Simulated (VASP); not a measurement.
# TlBiO4 (F-43m) in VASP: reference runs, part 2 of 2

VASP 6.6.1.

**3. Single point, PBE (atoms moved at random, drawn with an rms of 0.05 Å)**

INCAR

```
PREC = Accurate
ENCUT = 520
EDIFF = 1E-7
ISMEAR = -1
SIGMA = 0.05
LREAL = False
LASPH = True
NELM = 60
ALGO = Normal
ISIF = 2
LWAVE = False
LCHARG = False
GGA = PE
NBANDS = 35
```

KPOINTS

```
regular mesh
0
Gamma
  7 7 7
```

POSCAR

```
TlBiO4
1.0
    0.0000000000      3.4254400000      3.4254400000
    3.4254400000      0.0000000000      3.4254400000
    3.4254400000      3.4254400000      0.0000000000
Tl Bi O
1 1 4
Direct
    0.7610740000      0.7460370000      0.7420030000
   -0.0099100000      0.0038430000     -0.0038290000
    0.3875110000      0.3699660000      0.3662040000
    0.8863060000      0.3615670000      0.3947420000
    0.3667380000      0.3828120000      0.8770380000
    0.3671980000      0.8760630000      0.3840980000
```

Potentials or basis: VASP PAW PBE potentials, release 64 (Tl_d, Bi_d, O).

Command:

```sh
cat potpaw_PBE.64/Tl_d/POTCAR potpaw_PBE.64/Bi_d/POTCAR potpaw_PBE.64/O/POTCAR > POTCAR
mpirun -np 1 vasp_std > vasp.out
```

Run time: 6.6 min. Hardware: 1 thread of AMD EPYC 9R45 (Zen 5), shared host; peak memory 0.49 GiB.

The run converged. Its results:

* Free energy: -21.4878 eV
* Pressure: 0.3 GPa
* Largest force: 0.380 eV/Å
* Band gap on the k mesh: none (metal or under the smearing width)

Forces in eV/Å, atoms in the order of the input:
```
Tl   0.207 -0.211 -0.199
Bi  -0.250 -0.190  0.110
O   -0.172  0.141  0.183
O    0.249  0.263 -0.116
O   -0.003 -0.110  0.045
O   -0.030  0.106 -0.023
```

Stress tensor (GPa, compression positive):
```
-0.10  0.88  1.42
 0.88  0.03 -0.73
 1.42 -0.73  0.94
```

Levels at points of the mesh, in eV from the Fermi level:
| k point | band 24 | band 25 | band 26 | band 27 | band 28 | band 29 |
| --- | --- | --- | --- | --- | --- | --- |
| (0.00, 0.00, 0.00) | -0.24 | -0.13 | 0.27 | 0.38 | 0.41 | 0.57 |

Caveat: spin-orbit coupling is left out, which moves the levels of the heavy elements.

**4. Equation of state, PBE, 12.59 Å³/atom (volume scaled by 0.94)**

INCAR

```
PREC = Accurate ; ENCUT = 520
EDIFF = 1E-7 ; ISMEAR = -1
SIGMA = 0.05 ; LREAL = False
LASPH = True ; NELM = 60
ALGO = Normal ; ISIF = 2
LWAVE = False ; LCHARG = False
GGA = PE ; NBANDS = 35
```

KPOINTS is that of step 3.

POSCAR

```
TlBiO4
1.0
    0.0000000000      3.3555134402      3.3555134402
    3.3555134402      0.0000000000      3.3555134402
    3.3555134402      3.3555134402      0.0000000000
Tl Bi O
1 1 4
Direct
    0.7500000000      0.7500000000      0.7500000000
    0.0000000000      0.0000000000      0.0000000000
    0.3747700000      0.3747700000      0.3747700000
    0.8756800000      0.3747700000      0.3747700000
    0.3747700000      0.3747700000      0.8756800000
    0.3747700000      0.8756800000      0.3747700000
```

Command:

```sh
cat potpaw_PBE.64/Tl_d/POTCAR potpaw_PBE.64/Bi_d/POTCAR potpaw_PBE.64/O/POTCAR > POTCAR
mpirun -np 1 vasp_std > vasp.out
```

It took 86 s on 1 thread of AMD EPYC 9R45 (Zen 5), shared host; peak memory 0.23 GiB.

It converged, with:

```yaml
Free_energy: -21.3560 eV
Pressure: 7.3 GPa
Largest_force: 0.030 eV/Å
Band_gap_on_the_k_mesh: none (metal or under the smearing width)
```

Caveat: spin-orbit coupling is left out, which moves the levels of the heavy elements.

**5. Equation of state, PBE, 12.86 Å³/atom (volume scaled by 0.96)**

INCAR

```
ALGO = Normal
EDIFF = 1E-7
ENCUT = 520
GGA = PE
ISIF = 2
ISMEAR = -1
LASPH = T
LCHARG = F
LREAL = F
LWAVE = F
NBANDS = 35
NELM = 80
PREC = Accurate
SIGMA = 0.05
```

KPOINTS

```
k-points
0
Gamma
  7 7 7
```

Changes to POSCAR since step 4:

```diff
@@ -2,5 +2,5 @@
 1.0
-    0.0000000000      3.3555134402      3.3555134402
-    3.3555134402      0.0000000000      3.3555134402
-    3.3555134402      3.3555134402      0.0000000000
+    0.0000000000      3.3791445952      3.3791445952
+    3.3791445952      0.0000000000      3.3791445952
+    3.3791445952      3.3791445952      0.0000000000
 Tl Bi O
```

Command:

```sh
cat potpaw_PBE.64/Tl_d/POTCAR potpaw_PBE.64/Bi_d/POTCAR potpaw_PBE.64/O/POTCAR > POTCAR
mpirun -np 1 vasp_std > vasp.out
```

Run time: 94 s. Hardware: 1 thread of AMD EPYC 9R45 (Zen 5), shared host; peak memory 0.23 GiB.

Results (log left out):

| Item | Value |
| --- | --- |
| Free energy | -21.4177 eV |
| Pressure | 4.6 GPa |
| Largest force | 0.015 eV/Å |
| Band gap on the k mesh | none (metal or under the smearing width) |

Caveat: spin-orbit coupling is left out, which moves the levels of the heavy elements.

**6. Equation of state, PBE, 13.13 Å³/atom (volume scaled by 0.98)**

INCAR

```
SYSTEM = TlBiO4
PREC = Accurate
ENCUT = 520
EDIFF = 1E-7
ISMEAR = -1
SIGMA = 0.05
LREAL = .FALSE.
LASPH = .TRUE.
NELM = 80
ALGO = Normal
ISIF = 2
LWAVE = .FALSE.
LCHARG = .FALSE.
GGA = PE
NBANDS = 35
```

KPOINTS

```
Automatic mesh
0
G
  7 7 7
  0 0 0
```

Changes to POSCAR since step 5:

```diff
@@ -2,5 +2,5 @@
 1.0
-    0.0000000000      3.3791445952      3.3791445952
-    3.3791445952      0.0000000000      3.3791445952
-    3.3791445952      3.3791445952      0.0000000000
+    0.0000000000      3.4024497771      3.4024497771
+    3.4024497771      0.0000000000      3.4024497771
+    3.4024497771      3.4024497771      0.0000000000
 Tl Bi O
```

Potentials or basis: VASP PAW PBE potentials, release 64 (Tl_d, Bi_d, O).

Command:

```sh
cat potpaw_PBE.64/Tl_d/POTCAR potpaw_PBE.64/Bi_d/POTCAR potpaw_PBE.64/O/POTCAR > POTCAR
mpirun -np 1 vasp_std > vasp.out
```

It took 96 s on 1 thread of AMD EPYC 9R45 (Zen 5), shared host; peak memory 0.24 GiB.

It converged, with:

```
Free energy            : -21.4533 eV
Pressure               : 2.1 GPa
Band gap on the k mesh : none (metal or under the smearing width)
```

Caveat: spin-orbit coupling is left out, which moves the levels of the heavy elements.

**7. Equation of state, PBE, 13.67 Å³/atom (volume scaled by 1.02)**

INCAR

```
  PREC = Accurate
  ENCUT = 520
  EDIFF = 1E-7
  ISMEAR = -1
  SIGMA = 0.05
  LREAL = F
  LASPH = T
  NELM = 100
  ALGO = Normal
  ISIF = 2
  LWAVE = F
  LCHARG = F
  GGA = PE
  NBANDS = 35
```

KPOINTS

```
Automatic mesh
0
Gamma
  7 7 7
```

Changes to POSCAR since step 6:

```diff
@@ -2,5 +2,5 @@
 1.0
-    0.0000000000      3.4024497771      3.4024497771
-    3.4024497771      0.0000000000      3.4024497771
-    3.4024497771      3.4024497771      0.0000000000
+    0.0000000000      3.4481256942      3.4481256942
+    3.4481256942      0.0000000000      3.4481256942
+    3.4481256942      3.4481256942      0.0000000000
 Tl Bi O
```

Command:

```sh
cat potpaw_PBE.64/Tl_d/POTCAR potpaw_PBE.64/Bi_d/POTCAR potpaw_PBE.64/O/POTCAR > POTCAR
mpirun -np 1 vasp_std > vasp.out
```

Wall time 96 s (1 thread of AMD EPYC 9R45 (Zen 5), shared host); peak memory 0.24 GiB.

Results (log left out):

```
Free energy            : -21.4572 eV
Pressure               : -2.0 GPa
Largest force          : 0.020 eV/Å
Band gap on the k mesh : none (metal or under the smearing width)
```

Caveat: spin-orbit coupling is left out, which moves the levels of the heavy elements.

**8. Equation of state, PBE, 13.93 Å³/atom (volume scaled by 1.04)**

INCAR

```
SYSTEM = TlBiO4
  PREC = Accurate
  ENCUT = 520
  EDIFF = 1E-7
  ISMEAR = -1
  SIGMA = 0.05
  LREAL = .False.
  LASPH = .True.
  NELM = 80
  ALGO = Normal
  ISIF = 2
  LWAVE = .False.
  LCHARG = .False.
  GGA = PE
  NBANDS = 35
```

KPOINTS

```
Automatic mesh
0
Gamma
  7 7 7
  0 0 0
```

Changes to POSCAR since step 7:

```diff
@@ -2,5 +2,5 @@
 1.0
-    0.0000000000      3.4481256942      3.4481256942
-    3.4481256942      0.0000000000      3.4481256942
-    3.4481256942      3.4481256942      0.0000000000
+    0.0000000000      3.4705167482      3.4705167482
+    3.4705167482      0.0000000000      3.4705167482
+    3.4705167482      3.4705167482      0.0000000000
 Tl Bi O
```

Command:

```sh
cat potpaw_PBE.64/Tl_d/POTCAR potpaw_PBE.64/Bi_d/POTCAR potpaw_PBE.64/O/POTCAR > POTCAR
mpirun -np 1 vasp_std > vasp.out
```

Wall time 2 min (1 thread of AMD EPYC 9R45 (Zen 5), shared host); peak memory 0.26 GiB.

It converged, with:

```yaml
Free_energy: -21.4303 eV
Pressure: -3.7 GPa
Largest_force: 0.030 eV/Å
Band_gap_on_the_k_mesh: none (metal or under the smearing width)
```

Caveat: spin-orbit coupling is left out, which moves the levels of the heavy elements.

**9. Equation of state, PBE, 14.20 Å³/atom (volume scaled by 1.06)**

INCAR

```
SYSTEM = TlBiO4
  PREC = Accurate
  ENCUT = 520
  EDIFF = 1E-7
  ISMEAR = -1
  SIGMA = 0.05
  LREAL = .FALSE.
  LASPH = .TRUE.
  NELM = 80
  ALGO = Normal
  ISIF = 2
  LWAVE = .FALSE.
  LCHARG = .FALSE.
  GGA = PE
  NBANDS = 35
```

KPOINTS

```
Automatic mesh
0
G
  7 7 7
  0 0 0
```

Changes to POSCAR since step 8:

```diff
@@ -2,5 +2,5 @@
 1.0
-    0.0000000000      3.4705167482      3.4705167482
-    3.4705167482      0.0000000000      3.4705167482
-    3.4705167482      3.4705167482      0.0000000000
+    0.0000000000      3.4926225464      3.4926225464
+    3.4926225464      0.0000000000      3.4926225464
+    3.4926225464      3.4926225464      0.0000000000
 Tl Bi O
```

Potentials or basis: VASP PAW PBE potentials, release 64 (Tl_d, Bi_d, O).

Command:

```sh
cat potpaw_PBE.64/Tl_d/POTCAR potpaw_PBE.64/Bi_d/POTCAR potpaw_PBE.64/O/POTCAR > POTCAR
mpirun -np 1 vasp_std > vasp.out
```

Wall time 2 min (1 thread of AMD EPYC 9R45 (Zen 5), shared host); peak memory 0.26 GiB.

Results (log left out):

```yaml
Free_energy: -21.3872 eV
Pressure: -5.3 GPa
Largest_force: 0.038 eV/Å
Band_gap_on_the_k_mesh: none (metal or under the smearing width)
```

Caveat: spin-orbit coupling is left out, which moves the levels of the heavy elements.

**10. Equation of state, PBE**

No new run: the results of the series are fitted here.

What came out:

```yaml
Equilibrium_volume: 13.42 Å³/atom
Bulk_modulus_at_fixed_shape_and_positions: 102 GPa
Pressure_derivative_of_the_bulk_modulus: 4.9
```

Energy against volume, from the lowest point:
```tsv
volume (Å³/atom)	energy (meV/atom)
12.594	18.25
12.862	7.96
13.130	2.02
13.398	0.00
13.666	1.38
13.934	5.86
14.201	13.04
```

Caveat: the cell was scaled at fixed shape and fractional positions, which overstates the stiffness of a crystal with free parameters, most of all of layers and chains; spin-orbit coupling is left out, which moves the levels of the heavy elements.

**11. The runs side by side**

| task | cell | gap on the mesh (eV) | pressure (GPa) | largest force (eV/Å) |
| --- | --- | --- | --- | --- |
| single point | as given | none | -0.1 | 0.01 |
| single point | atoms moved at random, drawn with an rms of 0.05 Å | none | 0.3 | 0.38 |
| equation of state | as given | - | - | - |

Alike in all rows: level PBE; potentials or basis VASP PAW PBE potentials, release 64 (Tl_d, Bi_d, O); no spin polarisation; k mesh 7 × 7 × 7; cutoff (eV) 520; smearing fermi-dirac 0.05 eV.

Caveats: spin-orbit coupling is left out, which moves the levels of the heavy elements; the cell was scaled at fixed shape and fractional positions, which overstates the stiffness of a crystal with free parameters, most of all of layers and chains (some runs).

Absolute energies hang on the potentials; compare differences alone.
